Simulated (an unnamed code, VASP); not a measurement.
# RbRuCl3 in two plane-wave programs

Wanted: the spread between two codes on one cell, functional and k mesh. The cell is generated by rule, not measured, and may not be a known phase. The cell is taken from a series of runs on this material, whose earlier steps may have relaxed, scaled, displaced or heated it; both programs get it as it stands.

Main program and level: unnamed code; plane waves, with VASP 6.6.1 beside it; LDA.

The structure was built from a prototype and need not be the compound's stable phase.

## Step 1: Set-up

The structure is cubic, space group Pm-3m (No. 221). The conventional cell has a = 5.366 Å, b = 5.366 Å, c = 5.366 Å, α = 90.00°, β = 90.00°, γ = 90.00°. Nearest to Rb lie 12 Cl at 3.79 Å. Ru has 6 Cl at 2.68 Å nearest. Nearest to Cl lie 2 Ru at 2.68 Å and 4 Rb at 3.79 Å. Farther neighbours and most contacts between anions are not listed.

Coordinates:

```cif
data_structure
_symmetry_space_group_name_H-M 'Pm-3m'
_symmetry_Int_Tables_number 221
_cell_length_a 5.3658
_cell_length_b 5.3658
_cell_length_c 5.3658
_cell_angle_alpha 90.000
_cell_angle_beta 90.000
_cell_angle_gamma 90.000
_cell_volume 154.49
loop_
_atom_site_label
_atom_site_type_symbol
_atom_site_symmetry_multiplicity
_atom_site_Wyckoff_symbol
_atom_site_fract_x
_atom_site_fract_y
_atom_site_fract_z
_atom_site_occupancy
Rb1 Rb 1 a 0.00000 0.00000 0.00000 1
Ru1 Ru 1 b 0.50000 0.50000 0.50000 1
Cl1 Cl 3 c 0.50000 0.50000 0.00000 1
```

## Step 2: VASP: relaxation of cell and atoms, LDA

The relaxed volume is the usual yardstick between codes: in a stiff, nearly cubic crystal its relative difference is about their pressure difference at one cell divided by the bulk modulus.

Lines of VASP's logs that name or quote its potential files are left out.

The input, INCAR:

```
SYSTEM = RbRuCl3
ALGO = Normal
EDIFF = 1E-6
EDIFFG = -0.01
ENCUT = 600
GGA = CA
IBRION = 2
ISIF = 3
ISMEAR = -1
LASPH = .TRUE.
LCHARG = .FALSE.
LREAL = .FALSE.
LWAVE = .FALSE.
NELM = 100
NSW = 100
PREC = Accurate
SIGMA = 0.02
```

The input, POSCAR:

```
RbRuCl3
1.0
    5.3658000000      0.0000000000      0.0000000000
    0.0000000000      5.3658000000      0.0000000000
    0.0000000000      0.0000000000      5.3658000000
Rb Ru Cl
1 1 3
Direct
    0.0000000000      0.0000000000      0.0000000000
    0.5000000000      0.5000000000      0.5000000000
    0.5000000000      0.5000000000      0.0000000000
    0.5000000000      0.0000000000      0.5000000000
    0.0000000000      0.5000000000      0.5000000000
```

The input, KPOINTS:

```
k-points
0
G
  4 4 4
  0 0 0
```

Potentials, in the order of the species: Rb_sv, Ru_pv and Cl (LDA family, release 64).

Run with:

```sh
> mpirun -np 1 vasp_std > vasp.out
```

Numbers of over 12 decimals in the logs are rounded to 6 here.

The log of the run:

```text
[banner, memory and clock lines left out]
POSCAR found type information on POSCAR RbRuCl
 POSCAR found :  3 types and       5 ions
 LDA part: xc-table for (Slater(with rela. corr.)+CA(PZ))
 , standard interpolation
 POSCAR, INCAR and KPOINTS ok, starting setup
 FFT: planning ... GRIDC
 FFT: planning ... GRID_SOFT
 FFT: planning ... GRID
 WAVECAR not read
 entering main loop
N       E                     dE             d eps       ncg     rms          rms(c)
DAV:   1     0.334220478880E+03    0.33422E+03   -0.23739E+04   584   0.169E+03
DAV:   2     0.380487910130E+01   -0.33042E+03   -0.32512E+03   660   0.322E+02
DAV:   3    -0.211299013350E+02   -0.24935E+02   -0.24708E+02   608   0.863E+01
DAV:   4    -0.219468091375E+02   -0.81691E+00   -0.81442E+00   776   0.153E+01
DAV:   5    -0.219594211854E+02   -0.12612E-01   -0.12604E-01   700   0.186E+00    0.806E+00
DAV:   6    -0.211047391962E+02    0.85468E+00   -0.58275E+00   544   0.133E+01    0.518E+00
DAV:   7    -0.209913231347E+02    0.11342E+00   -0.73280E-01   548   0.623E+00    0.312E+00
DAV:   8    -0.209703825200E+02    0.20941E-01   -0.64632E-02   558   0.170E+00    0.384E-01
DAV:   9    -0.209698873805E+02    0.49514E-03   -0.47068E-03   728   0.386E-01    0.229E-01
DAV:  10    -0.209694007364E+02    0.48664E-03   -0.19023E-03   554   0.254E-01    0.460E-02
DAV:  11    -0.209693630660E+02    0.37670E-04   -0.20443E-04   628   0.988E-02    0.278E-02
DAV:  12    -0.209693575872E+02    0.54788E-05   -0.42488E-05   630   0.289E-02    0.112E-02
DAV:  13    -0.209693576845E+02   -0.97296E-07   -0.35019E-06   560   0.983E-03
   1 F= -.20969358E+02 E0= -.20959184E+02  d E =-.209694E+02
[...]
2 F= -.22948380E+02 E0= -.22940133E+02  d E =-.197902E+01
[...]
3 F= -.23048704E+02 E0= -.23041482E+02  d E =-.207935E+01
[...]
4 F= -.23049113E+02 E0= -.23042042E+02  d E =-.207976E+01
[...]
5 F= -.23049238E+02 E0= -.23042095E+02  d E =-.125125E-03
       N       E                     dE             d eps       ncg     rms          rms(c)
DAV:   1    -0.230497465523E+02   -0.50871E-03   -0.10628E-02   550   0.807E-01    0.152E-01
DAV:   2    -0.230493159754E+02    0.43058E-03   -0.18761E-03   544   0.336E-01    0.441E-02
DAV:   3    -0.230492675373E+02    0.48438E-04   -0.13283E-04   550   0.741E-02    0.259E-02
DAV:   4    -0.230492616070E+02    0.59302E-05   -0.45380E-05   680   0.390E-02    0.136E-02
DAV:   5    -0.230492617885E+02   -0.18145E-06   -0.12611E-06   320   0.680E-03
   6 F= -.23049262E+02 E0= -.23042140E+02  d E =-.149001E-03
[... lines that VASP prints between these steps are left out, but for these:]
 ZBRENT: extrapolating
 ZBRENT: bracketing found
 ZBRENT: accuracy reached
 reached required accuracy - stopping structural energy minimisation
```

From OUTCAR (step 2):

```text
 ion  position               nearest neighbor table
   1  0.000  0.000  0.000-   3 3.79   4 3.79   5 3.79   4 3.79   5 3.79   3 3.79   5 3.79   5 3.79
                             3 3.79   4 3.79   4 3.79   3 3.79
   2  0.500  0.500  0.500-   3 2.68   4 2.68   5 2.68   3 2.68   4 2.68   5 2.68
   3  0.500  0.500  0.000-   2 2.68   2 2.68   1 3.79   1 3.79   1 3.79   1 3.79
   4  0.500  0.000  0.500-   2 2.68   2 2.68   1 3.79   1 3.79   1 3.79   1 3.79
   5  0.000  0.500  0.500-   2 2.68   2 2.68   1 3.79   1 3.79   1 3.79   1 3.79

----------------------------------------------------------------------------------------

  volume of cell :     154.4911

  direct lattice vectors                    reciprocal lattice vectors
     5.365800000  0.000000000  0.000000000     0.186365500  0.000000000  0.000000000
     0.000000000  5.365800000  0.000000000     0.000000000  0.186365500  0.000000000
     0.000000000  0.000000000  5.365800000     0.000000000  0.000000000  0.186365500

 Following reciprocal coordinates:
            Coordinates               Weight
  0.000000  0.000000  0.000000      1.000000
  0.250000  0.000000  0.000000      6.000000
  0.500000  0.000000  0.000000      3.000000
  0.250000  0.250000  0.000000     12.000000
  0.500000  0.250000  0.000000     12.000000
  0.500000  0.500000  0.000000      3.000000
  0.250000  0.250000  0.250000      8.000000
  0.500000  0.250000  0.250000     12.000000
  0.500000  0.500000  0.250000      6.000000
  0.500000  0.500000  0.500000      1.000000
   k-points           NKPTS =     10   k-points in BZ     NKDIM =     10   number of bands    NBANDS=     26
   number of dos      NEDOS =    301   number of ions     NIONS =      5
   total plane-waves  NPLWV = 110592
   dimension x,y,z NGX =    48 NGY =   48 NGZ =   48
[...]
3     -38.0495      2.00000
      4     -22.0341      2.00000
      5     -12.2157      2.00000
      6     -11.5578      2.00000
      7     -11.4921      2.00000
      8      -6.2650      2.00000
      9      -6.2650      2.00000
     10      -6.1757      2.00000
     11      -2.5093      2.00000
     12      -1.1208      2.00000
     13      -1.1208      2.00000
     14      -0.2764      2.00000
     15      -0.2764      2.00000
     16      -0.2104      2.00000
     17       0.3858      2.00000
     18       0.9818      2.00000
     19       0.9818      2.00000
     20       2.3811      2.00000
     21       3.4114      2.00000
     22       3.9435      1.99654
     23       3.9435      1.99654
     24       5.1217      0.00000
     25       9.6371      0.00000
     26      10.0121      0.00000

 k-point     4 :       0.2500    0.2500    0.0000
  band No.  band energies     occupation
      1     -38.0509      2.00000
      2     -38.0509      2.00000
      3     -38.0494      2.00000
      4     -22.0344      2.00000
      5     -12.2003      2.00000
      6     -11.5444      2.00000
      7     -11.5090      2.00000
      8      -6.2970      2.00000
      9      -6.2658      2.00000
     10      -6.2244      2.00000
     11      -2.1167      2.00000
     12      -1.6781      2.00000
     13      -1.1346      2.00000
     14      -0.7969      2.00000
     15      -0.0113      2.00000
     16       0.3808      2.00000
     17       0.4817      2.00000
     18       0.5826      2.00000
     19       1.1233      2.00000
     20       3.2300      2.00000
     21       3.2901      2.00000
     22       3.5360      2.00000
     23       3.9142      1.99920
     24       5.6053      0.00000
     25       9.1492      0.00000
     26       9.5718      0.00000

 k-point     5 :       0.5000    0.2500    0.0000
  band No.  band energies     occupation
      1     -38.0523      2.00000
      2     -38.0509      2.00000
      3     -38.0494      2.00000
      4     -22.0315      2.00000
      5     -12.0541      2.00000
      6     -11.5678      2.00000
      7     -11.5116      2.00000
      8      -6.2769      2.00000
      9      -6.2420      2.00000
     10      -6.2335      2.00000
     11      -2.6192      2.00000
     12      -1.7551      2.00000
     13      -1.3302      2.00000
     14      -0.9837      2.00000
     15      -0.3751      2.00000
     16       0.2526      2.00000
     17       0.2567      2.00000
     18       0.5199      2.00000
     19       1.2366      2.00000
     20       3.2602      2.00000
     21       3.9345      1.99779
     22       3.9801      1.97862
     23       4.0323      1.74400
     24       6.4283      0.00000
     25      10.3223      0.00000
     26      10.4734      0.00000

 k-point     6 :       0.5000    0.5000    0.0000
  band No.  band energies     occupation
      1     -38.0523      2.00000
      2     -38.0523      2.00000
      3     -38.0494      2.00000
      4     -22.0289      2.00000
      5     -11.8387      2.00000
      6     -11.5781      2.00000
      7     -11.5781      2.00000
      8      -6.2859      2.00000
      9      -6.2859      2.00000
     10      -6.2185      2.00000
     11      -2.9250      2.00000
     12      -2.1533      2.00000
     13      -1.7788      2.00000
     14      -0.6017      2.00000
     15      -0.4721      2.00000
     16      -0.4721      2.00000
     17       0.4153      2.00000
     18       0.4153      2.00000
     19       1.7200      2.00000
     20       3.9273      1.99846
     21       3.9273      1.99846
     22       4.1062      0.28933
     23       4.2803      0.00006
     24       7.9628      0.00000
     25      10.8528      0.00000
     26      10.8636      0.00000

------------------------ aborting loop because EDIFF is reached ----------------------------------------

  FORCE on cell =-STRESS in cart. coord.  units (eV):
  Direction    XX          YY          ZZ          XY          YZ          ZX
  --------------------------------------------------------------------------------------
  augment    26.63515    26.63515    26.63515    -0.00000    -0.00000    -0.00000
  -------------------------------------------------------------------------------------
  Total       -0.0051005     -0.0051005     -0.0051005      0.0000000     -0.0000000      0.0000000
  in kB       -0.0758815     -0.0758815     -0.0758815      0.0000000     -0.0000000      0.0000000
  external PRESSURE =      -0.0758815 kB  Pullay stress =       0.0000000 kB

 VOLUME and BASIS-vectors are now :
 -----------------------------------------------------------------------------
  energy-cutoff  :      600.00
  volume of cell :      107.69
      direct lattice vectors                 reciprocal lattice vectors
     4.757682649 -0.000000000  0.000000000     0.210186360  0.000000000  0.000000000
    -0.000000000  4.757682649 -0.000000000     0.000000000  0.210186360  0.000000000
    -0.000000000 -0.000000000  4.757682649    -0.000000000  0.000000000  0.210186360

 POSITION                                       TOTAL-FORCE (eV/Angst)
 -----------------------------------------------------------------------------------
     -0.00000      0.00000      0.00000        -0.000000      0.000000      0.000000
      2.37884      2.37884      2.37884         0.000000     -0.000000      0.000000
      2.37884      2.37884      0.00000        -0.000000      0.000000      0.000000
      2.37884     -0.00000      2.37884        -0.000000      0.000000      0.000000
     -0.00000      2.37884      2.37884        -0.000000      0.000000      0.000000
 -----------------------------------------------------------------------------------
    total drift:                                0.000000     -0.000000     -0.000000

  FREE ENERGIE OF THE ION-ELECTRON SYSTEM (eV)
  ---------------------------------------------------
  free  energy   TOTEN  =       -23.0492617885 eV

  energy  without entropy=      -23.0350188889  energy(sigma->0) =      -23.04214034

 reached required accuracy - stopping structural energy minimisation

[... 4 further parts left out ...]
```

CONTCAR:

```
RbRuCl3
   1.00000000000000
     4.7576826494122235   -0.0000000000000000    0.0000000000000000
    -0.0000000000000000    4.7576826494122235   -0.0000000000000000
    -0.0000000000000000   -0.0000000000000000    4.7576826494122235
  Rb              Ru              Cl
     1     1     3
Direct
     0.0000000000000000    0.0000000000000000    0.0000000000000000
     0.5000000000000000    0.5000000000000000    0.5000000000000000
     0.5000000000000000    0.5000000000000000    0.0000000000000000
     0.5000000000000000    0.0000000000000000    0.5000000000000000
     0.0000000000000000    0.5000000000000000    0.5000000000000000
```

This run has no spin polarisation, so a moment on Ru, if there is one, isn't seen.

(Part 1 of 2 ends here.)

[Lines on the potential files, build, host, timing and source positions are cut from VASP's logs without a mark.]

[Logs are printed without paths, hosts, clocks, repeated set-up lines and the standing remarks that a program may print on its own settings, such as how far it seeks lower states.]

[Hosts, paths, dates, database ids (printed as entryN), source tags and the programs' standing remarks are cut or masked in the printed files.]

[VASP runs that did not converge can be left out without a line of their own.]
